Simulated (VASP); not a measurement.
Method: PBEsol GGA, VASP's PBE PAW potentials (set 64) (plane waves; VASP 6.6.1).

VASP input:

**KPOINTS**
```
Automatic
0
Gamma
  14 14 14
0 0 0
```

### POSCAR
```
TaC
1
    0.0000000000     2.2217117846     2.2217117846
    2.2217117846    -0.0000000000     2.2217117846
    2.2217117846     2.2217117846    -0.0000000000
Ta C
1 1
Direct
  0.0000000000   0.0000000000   0.0000000000
  0.5000000000   0.5000000000   0.5000000000
```

### INCAR
```
# general
SYSTEM  = TaC
PREC    = Accurate
ENCUT   = 600
LREAL   = .False.
LASPH   = .True.

# electronic loop
EDIFF   = 1E-7
NELM    = 100
ALGO    = Normal
LMAXMIX = 6

# smearing
ISMEAR  = 1
SIGMA   = 0.1

# functional
GGA     = PS

# ions
ISIF    = 2

# output
LWAVE   = .False.
LCHARG  = .False.
```

POTCAR, in this order: Ta_pv C (PBE.64 set). Program: vasp_std.

Output of the run:

### OUTCAR
```
 ion  position               nearest neighbor table
   1  0.000  0.000  0.000-   2 2.22   2 2.22   2 2.22   2 2.22   2 2.22   2 2.22
   2  0.500  0.500  0.500-   1 2.22   1 2.22   1 2.22   1 2.22   1 2.22   1 2.22
  LATTYP: Found a face centered cubic cell.
 ALAT       =     4.4434235692
 Subroutine PRICEL returns:
 Original cell was already a primitive cell.
 Subroutine GETGRP returns: Found 48 space group operations
The static configuration has the point symmetry O_h .
The dynamic configuration has the point symmetry O_h .
 Subroutine INISYM returns: Found 48 space group operations
 Subroutine IBZKPT returns following result:
 Found    104 irreducible k-points:

 Following reciprocal coordinates:
            Coordinates               Weight
  0.000000  0.000000  0.000000      1.000000
  0.071429  0.000000  0.000000      8.000000
  0.142857  0.000000  0.000000      8.000000
  0.214286  0.000000  0.000000      8.000000
  0.285714  0.000000  0.000000      8.000000
  0.357143  0.000000  0.000000      8.000000
  0.428571  0.000000  0.000000      8.000000
  0.500000  0.000000  0.000000      4.000000
  0.071429  0.071429  0.000000      6.000000
...
```

File OSZICAR:
```
       N       E                     dE             d eps       ncg     rms          rms(c)
DAV:   1     0.855776460638E+02    0.85578E+02   -0.90410E+03  2288   0.149E+03
DAV:   2    -0.230857748612E+02   -0.10866E+03   -0.10425E+03  2608   0.340E+02
DAV:   3    -0.267151332430E+02   -0.36294E+01   -0.35098E+01  2961   0.543E+01
DAV:   4    -0.267682914856E+02   -0.53158E-01   -0.52929E-01  2686   0.603E+00
DAV:   5    -0.267690788881E+02   -0.78740E-03   -0.78713E-03  2909   0.604E-01    0.257E+01
DAV:   6    -0.236167949676E+02    0.31523E+01   -0.14553E+01  2494   0.308E+01    0.101E+01
DAV:   7    -0.235495885256E+02    0.67206E-01   -0.31009E-01  2530   0.506E+00    0.601E+00
DAV:   8    -0.235200234427E+02    0.29565E-01   -0.68637E-02  2455   0.242E+00    0.353E-01
DAV:   9    -0.235189505151E+02    0.10729E-02   -0.88884E-03  2639   0.623E-01    0.185E-01
DAV:  10    -0.235187152357E+02    0.23528E-03   -0.13877E-03  2566   0.357E-01    0.268E-02
DAV:  11    -0.235187046967E+02    0.10539E-04   -0.48766E-05  2659   0.784E-02    0.166E-02
DAV:  12    -0.235187037508E+02    0.94588E-06   -0.46736E-06  2723   0.228E-02    0.644E-03
DAV:  13    -0.235187036085E+02    0.14234E-06   -0.22468E-07  2385   0.591E-03    0.688E-04
DAV:  14    -0.235187036067E+02    0.18194E-08   -0.12244E-08  1240   0.110E-03
   1 F= -.23518704E+02 E0= -.23518612E+02  d E =-.274911E-03
```

**OUTCAR**
```
------------------------ aborting loop because EDIFF is reached ----------------------------------------
  FORCE on cell =-STRESS in cart. coord.  units (eV):
  Direction    XX          YY          ZZ          XY          YZ          ZX
  --------------------------------------------------------------------------------------
  Total       -0.0111887     -0.0111887     -0.0111887      0.0000000     -0.0000000     -0.0000000
  in kB       -0.8173310     -0.8173310     -0.8173310      0.0000000     -0.0000000     -0.0000000
  external PRESSURE =      -0.8173310 kB  Pullay stress =       0.0000000 kB
  volume of cell :       21.93
      direct lattice vectors                 reciprocal lattice vectors
     0.000000000  2.221711785  2.221711785    -0.225051694  0.225051694  0.225051694
     2.221711785  0.000000000  2.221711785     0.225051694 -0.225051694  0.225051694
     2.221711785  2.221711785  0.000000000     0.225051694  0.225051694 -0.225051694
  FREE ENERGIE OF THE ION-ELECTRON SYSTEM (eV)
  ---------------------------------------------------
  free  energy   TOTEN  =       -23.5187036067 eV

  energy  without entropy=      -23.5184286956  energy(sigma->0) =      -23.51861197
```
(Selected blocks of OUTCAR.)

The compound is TaC in the rock salt structure. It was relaxed first. The electron count is odd and the run is not spin-polarised, which forces a metal.
